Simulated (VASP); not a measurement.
Set up this calculation in VASP 6.6.1, as the native input.

- Task: single point
- Functional: LDA
- Potentials or basis: VASP PAW LDA potentials, release 64 (Ce, Te)
- Cutoff: 520 eV
- k mesh: 7 × 7 × 7
- Occupations: gaussian, width 0.05 eV
- Spin: collinear spin, zero start
- Starting moments: [0.0, 0.0] μB
- Hubbard terms: Ce f U = 6 eV
- Further INCAR settings: ALGO = Normal; EDIFF = 1e-06

The structure of CeTe lies in POSCAR:

```
CeTe
1.0
    1.6254355300      0.9384456400      5.1861606600
   -1.6254355300      0.9384456400      5.1861606600
    0.0000000000     -1.8768912900      5.1861606600
Ce Te
1 1
Direct
    0.5000000000      0.5000000000      0.5000000000
    0.0000000000      0.0000000000      0.0000000000
```

The cell comes from a database or a generator and needn't be the stable form of this composition.

The input as run:

INCAR

```
PREC = Accurate ; ENCUT = 520
EDIFF = 1E-6 ; ISMEAR = 0
SIGMA = 0.05 ; LREAL = F
LASPH = T ; NELM = 100
ALGO = Normal ; ISIF = 2
LWAVE = F ; LCHARG = F
ISPIN = 2 ; MAGMOM = 0 0
LORBIT = 11 ; LMAXMIX = 6
LDAU = T ; LDAUTYPE = 2
LDAUL = 3 -1 ; LDAUU = 6 0
LDAUJ = 0 0 ; LDAUPRINT = 1
```

KPOINTS

```
regular mesh
0
Gamma
  7 7 7
```

Potentials or basis: VASP PAW LDA potentials, release 64 (Ce, Te).

Launch:

```sh
$ cat potpaw_LDA.64/Ce/POTCAR potpaw_LDA.64/Te/POTCAR > POTCAR
$ mpirun -np 1 vasp_std > vasp.out
```

Results of the run:

```json
{
 "Pressure": "9.3 GPa",
 "Band gap on the k mesh": "none (metal or under the smearing width)",
 "Net moment": "0.00 μB per cell",
 "Valence electrons inside the program's atomic spheres": "Ce 9.81; Te 3.49"
}
```

Caveat: the magnetic or orbital state may not be the lowest; spin-orbit coupling is left out, which moves the levels of the heavy elements.

Run time: 4.1 min on 1 thread of Intel(R) Xeon(R) 6975P-C (Granite Rapids), on a shared host, peak memory 0.27 GiB.
